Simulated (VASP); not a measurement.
All values below come from rev-vdW-DF2, VASP's PBE PAW potentials (set 64) (plane waves; VASP).

The input files of a VASP run:

**KPOINTS**
```
Regular mesh
0
G
11 11 11
0 0 0
```

INCAR:
```
SYSTEM  =  Na
PREC  =  Accurate; ENCUT  =  520; LREAL  =  F
LASPH  =  T
EDIFF  =  1E-6; NELM  =  100; ALGO  =  Normal
ISMEAR  =  1; SIGMA  =  0.1
GGA  =  MK; LUSE_VDW  =  T; AGGAC  =  0.0
PARAM1  =  0.1234568; PARAM2  =  0.7114; ZAB_VDW  =  -1.8867
IBRION  =  2; NSW  =  60; ISIF  =  3
EDIFFG  =  -0.01
LWAVE  =  F; LCHARG  =  F
```

POSCAR:
```
Na
1
   -2.1300000000     2.1300000000     2.1300000000
    2.1300000000    -2.1300000000     2.1300000000
    2.1300000000     2.1300000000    -2.1300000000
Na
1
Direct
  0.0000000000   0.0000000000   0.0000000000
```

POTCAR, in this order: Na_pv (PBE.64 set). Program: vasp_std.

The run wrote:

### OSZICAR
```
       N       E                     dE             d eps       ncg     rms          rms(c)
DAV:   1     0.228132998851E+02    0.22813E+02   -0.38866E+03   784   0.814E+02
DAV:   2     0.104995301838E+01   -0.21763E+02   -0.21757E+02   812   0.140E+02
DAV:   3     0.629349406325E+00   -0.42060E+00   -0.42060E+00  1043   0.280E+01
DAV:   4     0.625686482631E+00   -0.36629E-02   -0.36629E-02  1008   0.230E+00
DAV:   5     0.625643561631E+00   -0.42921E-04   -0.42921E-04   980   0.204E-01    0.182E-01
DAV:   6     0.625404827525E+00   -0.23873E-03   -0.13273E-03   917   0.614E-01    0.120E-01
DAV:   7     0.624693809125E+00   -0.71102E-03   -0.25700E-03   812   0.644E-01    0.304E-02
DAV:   8     0.624654653521E+00   -0.39156E-04   -0.18867E-04   931   0.272E-01    0.415E-03
DAV:   9     0.624649876492E+00   -0.47770E-05   -0.62027E-06   854   0.232E-02    0.122E-03
DAV:  10     0.624649441399E+00   -0.43509E-06   -0.94314E-07   875   0.621E-03
   1 F= 0.62464944E+00 E0= 0.62475977E+00  d E =0.624649E+00
       N       E                     dE             d eps       ncg     rms          rms(c)
DAV:   1     0.613378482439E+00   -0.11271E-01   -0.31125E-01   784   0.125E+01    0.679E-01
DAV:   2     0.620770437902E+00    0.73920E-02   -0.92705E-03   784   0.209E+00    0.340E-01
DAV:   3     0.622998474999E+00    0.22280E-02   -0.41268E-03   798   0.134E+00    0.361E-02
DAV:   4     0.623154775770E+00    0.15630E-03   -0.14124E-04   784   0.283E-01    0.252E-03
DAV:   5     0.623156282804E+00    0.15070E-05   -0.12994E-06   413   0.280E-02    0.109E-03
DAV:   6     0.623156467432E+00    0.18463E-06   -0.39365E-07   399   0.145E-02
   2 F= 0.62315647E+00 E0= 0.62326988E+00  d E =-.149297E-02
       N       E                     dE             d eps       ncg     rms          rms(c)
DAV:   1     0.530578686397E+00   -0.92578E-01   -0.27916E+00   784   0.367E+01    0.208E+00
DAV:   2     0.599276769878E+00    0.68698E-01   -0.89732E-02   784   0.655E+00    0.103E+00
DAV:   3     0.619697207327E+00    0.20420E-01   -0.36758E-02   798   0.402E+00    0.119E-01
DAV:   4     0.621155653354E+00    0.14584E-02   -0.10972E-03   784   0.798E-01    0.719E-03
DAV:   5     0.621175786082E+00    0.20133E-04   -0.33927E-05   882   0.138E-01    0.337E-03
DAV:   6     0.621176711228E+00    0.92515E-06   -0.93472E-07   469   0.194E-02
   3 F= 0.62117671E+00 E0= 0.62129855E+00  d E =-.347273E-02
       N       E                     dE             d eps       ncg     rms          rms(c)
DAV:   1     0.619011543030E+00   -0.21642E-02   -0.71056E-02   784   0.604E+00    0.323E-01
DAV:   2     0.620681927787E+00    0.16704E-02   -0.20884E-03   784   0.100E+00    0.162E-01
DAV:   3     0.621188261739E+00    0.50633E-03   -0.94454E-04   798   0.645E-01    0.169E-02
DAV:   4     0.621223439243E+00    0.35178E-04   -0.33616E-05   784   0.139E-01    0.125E-03
DAV:   5     0.621223728510E+00    0.28927E-06   -0.22466E-07   413   0.115E-02
   4 F= 0.62122373E+00 E0= 0.62134678E+00  d E =-.342571E-02
       N       E                     dE             d eps       ncg     rms          rms(c)
DAV:   1     0.620254297030E+00   -0.96914E-03   -0.30064E-02   784   0.396E+00    0.208E-01
DAV:   2     0.620951569728E+00    0.69727E-03   -0.85742E-04   784   0.641E-01    0.105E-01
DAV:   3     0.621166651500E+00    0.21508E-03   -0.40014E-04   798   0.419E-01    0.105E-02
DAV:   4     0.621181948063E+00    0.15297E-04   -0.15027E-05   784   0.927E-02    0.869E-04
DAV:   5     0.621182058367E+00    0.11030E-06   -0.69357E-08   413   0.598E-03
   5 F= 0.62118206E+00 E0= 0.62130433E+00  d E =-.346738E-02
```

**OUTCAR**
```
------------------------ aborting loop because EDIFF is reached ----------------------------------------
  FORCE on cell =-STRESS in cart. coord.  units (eV):
  Direction    XX          YY          ZZ          XY          YZ          ZX
  --------------------------------------------------------------------------------------
  Total       -0.0014978     -0.0014978     -0.0014978     -0.0000000     -0.0000000      0.0000000
  in kB       -0.0663028     -0.0663028     -0.0663028     -0.0000000     -0.0000000      0.0000000
  external PRESSURE =      -0.0663028 kB  Pullay stress =       0.0000000 kB
  volume of cell :       36.19
      direct lattice vectors                 reciprocal lattice vectors
    -2.083789044  2.083789044  2.083789044     0.000000000  0.239947514  0.239947514
     2.083789044 -2.083789044  2.083789044     0.239947514  0.000000000  0.239947514
     2.083789044  2.083789044 -2.083789044     0.239947514  0.239947514  0.000000000
 POSITION                                       TOTAL-FORCE (eV/Angst)
 -----------------------------------------------------------------------------------
      0.00000      0.00000     -0.00000        -0.000000     -0.000000      0.000000
 -----------------------------------------------------------------------------------
    total drift:                               -0.000000     -0.000000      0.000000
  FREE ENERGIE OF THE ION-ELECTRON SYSTEM (eV)
  ---------------------------------------------------
  free  energy   TOTEN  =         0.6211820584 eV

  energy  without entropy=        0.6215488665  energy(sigma->0) =        0.62130433

 reached required accuracy - stopping structural energy minimisation
```
(Selected blocks of OUTCAR.)

### CONTCAR
```
Na
   1.00000000000000
    -2.0837890437494764    2.0837890437494764    2.0837890437494764
     2.0837890437494764   -2.0837890437494764    2.0837890437494764
     2.0837890437494764    2.0837890437494764   -2.0837890437494764
  Na
     1
Direct
     0.0000000000000000    0.0000000000000000    0.0000000000000000
```

File OUTCAR:
```
 val. band max:        0.3410762468   @ k =  -0.3636   0.4545   0.0909

 cond. band min:       0.4790557869   @ k =   0.1818   0.1818   0.1818


 Fermi energy:         0.3797722424

 k-point     1 :       0.0000    0.0000    0.0000
  band No.  band energies     occupation
      1     -24.6442      2.00000
      2     -24.6442      2.00000
      3     -24.6442      2.00000
      4      -2.9600      2.00000
      5      12.2497      0.00000
      6      12.2498      0.00000
      7      12.2498      0.00000

 k-point     2 :       0.0909    0.0000    0.0000
  band No.  band energies     occupation
      1     -24.6473      2.00000
      2     -24.6453      2.00000
      3     -24.6442      2.00000
      4      -2.8119      2.00000
      5      10.5444      0.00000
      6      11.4395      0.00000
      7      11.7228      0.00000

 k-point     3 :       0.1818    0.0000    0.0000
  band No.  band energies     occupation
      1     -24.6556      2.00000
      2     -24.6481      2.00000
      3     -24.6442      2.00000
      4      -2.3701      2.00000
      5       8.1539      0.00000
      6      10.3909      0.00000
      7      10.9408      0.00000

 k-point     4 :       0.2727    0.0000    0.0000
  band No.  band energies     occupation
      1     -24.6664      2.00000
      2     -24.6517      2.00000
      3     -24.6442      2.00000
      4      -1.6421      2.00000
      5       5.9378      0.00000
      6       9.5656      0.00000
      7      10.3068      0.00000

 k-point     5 :       0.3636    0.0000    0.0000
  band No.  band energies     occupation
      1     -24.6762      2.00000
      2     -24.6550      2.00000
      3     -24.6442      2.00000
      4      -0.6401      2.00000
      5       3.9434      0.00000
      6       9.0081      0.00000
      7       9.8773      0.00000

 k-point     6 :       0.4545    0.0000    0.0000
  band No.  band energies     occupation
      1     -24.6820      2.00000
...
```

Energy and stress use the plane-wave basis of the starting cell.

The crystal is Na in the bcc structure, a metal: the space between the printed valence and conduction band edges comes from the discrete k-mesh and is no band gap. This run relaxes it. Symmetry was kept, so distortions that lower it aren't found.
